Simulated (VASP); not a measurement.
Energy against volume of HgSe (zinc blende). Method: LDA (Ceperley-Alder, Perdew-Zunger), VASP's LDA PAW potentials (set 64) (plane waves; VASP 6.6.1). Run with 520 eV cut-off, 10×10×10 Γ-centred mesh, first-order Methfessel-Paxton smearing of 0.10 eV, potentials Hg Se.

```csv
V (Å³/atom),E (eV/atom)
27.252,-2.74182
28.094,-2.74703
28.937,-2.74307
29.780,-2.73147
```

Question: Fit these four points and predict the energy of the run at 26.409 Å³/atom.

Answer: A cubic in V^(−2/3), the third-order Birch-Murnaghan form, passes through the four points with V0 = 28.13 Å³/atom and B0 = 58 GPa, and gives -2.7256 eV/atom there. The run gave -2.7257 eV/atom, -0.1 meV/atom from the fit; all five points give B0 = 58 GPa.

The compound is HgSe in the zinc blende structure. It was relaxed first.
